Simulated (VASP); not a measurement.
Calculation: PBE GGA, VASP's PBE PAW potentials (set 64) (plane waves; VASP).

VASP input:

File KPOINTS:
```
Automatic mesh
0
Gamma
8 8 8
0 0 0
```

**POSCAR**
```
EuS
1
    0.0000000000     2.9379275563     2.9379275563
    2.9379275563     0.0000000000     2.9379275563
    2.9379275563     2.9379275563     0.0000000000
Eu S
1 1
Direct
  0.0000000000   0.0000000000   0.0000000000
  0.5000000000   0.5000000000   0.5000000000
```

**INCAR**
```
ALGO = Normal
EDIFF = 1E-8
ENCUT = 400
GGA = PE
IBRION = 8
ISMEAR = 0
LASPH = .TRUE.
LCHARG = .FALSE.
LEPSILON = .TRUE.
LMAXMIX = 6
LREAL = .FALSE.
LWAVE = .FALSE.
NELM = 100
NSW = 1
PREC = Accurate
SIGMA = 0.01
SYSTEM = EuS
```

POTCAR, in this order: Eu_2 S (PBE.64 set). Program: vasp_std.

Output of the run:

### OUTCAR
```


 HEAD OF MICROSCOPIC STATIC DIELECTRIC TENSOR (INDEPENDENT PARTICLE, excluding Hartree and local field effects)
 ------------------------------------------------------
           5.741471     0.000000     0.000000
           0.000000     5.741471     0.000000
          -0.000000     0.000000     5.741471
 ------------------------------------------------------

 MACROSCOPIC STATIC DIELECTRIC TENSOR (including local field effects in DFT)
 ------------------------------------------------------
           5.250457    -0.000000     0.000000
          -0.000000     5.250457     0.000000
           0.000000    -0.000000     5.250457
 ------------------------------------------------------

 PIEZOELECTRIC TENSOR (including local field effects)  for field in x, y, z        (e  Angst)
          XX          YY          ZZ          XY          YZ          ZX
  --------------------------------------------------------------------------------
  x     0.00000     0.00000     0.00000     0.00000     0.00000     0.00000
  y     0.00000     0.00000     0.00000     0.00000     0.00000     0.00000
  z     0.00000     0.00000     0.00000     0.00000     0.00000     0.00000

 PIEZOELECTRIC TENSOR (including local field effects)  for field in x, y, z        (C/m^2)
          XX          YY          ZZ          XY          YZ          ZX
  --------------------------------------------------------------------------------
  x     0.00000     0.00000     0.00000     0.00000     0.00000     0.00000
  y     0.00000     0.00000     0.00000     0.00000     0.00000     0.00000
  z     0.00000     0.00000     0.00000     0.00000     0.00000     0.00000

 BORN EFFECTIVE CHARGES (including local field effects) (in |e|, cummulative output)
 ---------------------------------------------------------------------------------
 ion    1
    1     2.54761     0.00000     0.00000
    2     0.00000     2.54761     0.00000
    3     0.00000     0.00000     2.54761
 ion    2
    1    -2.54761     0.00000     0.00000
    2     0.00000    -2.54761     0.00000
    3     0.00000     0.00000    -2.54761

   1 f  =    5.186552 THz    32.588067 2PiTHz  173.004751 cm-1    21.449846 meV

   2 f  =    5.186552 THz    32.588067 2PiTHz  173.004751 cm-1    21.449846 meV

   3 f  =    5.186552 THz    32.588067 2PiTHz  173.004751 cm-1    21.449846 meV

   4 f/i=    0.000773 THz     0.004859 2PiTHz    0.025795 cm-1     0.003198 meV

   5 f/i=    0.000773 THz     0.004859 2PiTHz    0.025795 cm-1     0.003198 meV

   6 f/i=    0.000773 THz     0.004859 2PiTHz    0.025795 cm-1     0.003198 meV

 MACROSCOPIC STATIC DIELECTRIC TENSOR IONIC CONTRIBUTION
 ------------------------------------------------------
           7.943509     0.000000     0.000000
           0.000000     7.943509     0.000000
           0.000000     0.000000     7.943509
 ------------------------------------------------------

 ELASTIC MODULI CONTR FROM IONIC RELAXATION (kBar)
 Direction    XX          YY          ZZ          XY          YZ          ZX
 --------------------------------------------------------------------------------
 XX           0.0000      0.0000      0.0000      0.0000      0.0000      0.0000
 YY           0.0000      0.0000      0.0000      0.0000      0.0000      0.0000
 ZZ           0.0000      0.0000      0.0000      0.0000      0.0000      0.0000
 XY           0.0000      0.0000      0.0000      0.0000      0.0000      0.0000
 YZ           0.0000      0.0000      0.0000      0.0000      0.0000      0.0000
 ZX           0.0000      0.0000      0.0000      0.0000      0.0000      0.0000
 --------------------------------------------------------------------------------

 PIEZOELECTRIC TENSOR IONIC CONTR  for field in x, y, z        (C/m^2)
          XX          YY          ZZ          XY          YZ          ZX
  --------------------------------------------------------------------------------
  x     0.00000     0.00000     0.00000     0.00000     0.00000     0.00000
  y     0.00000     0.00000     0.00000     0.00000     0.00000     0.00000
  z     0.00000     0.00000     0.00000     0.00000     0.00000     0.00000
```
(Selected blocks of OUTCAR.)

The 4f electrons are frozen in the core of the lanthanide potential, so 4f levels, which can set the real gap, and their magnetism are missing. The dielectric response may not be converged in the k-mesh; for small gaps it tends to come out too large.

The compound is EuS in the rock salt structure. It was relaxed first.
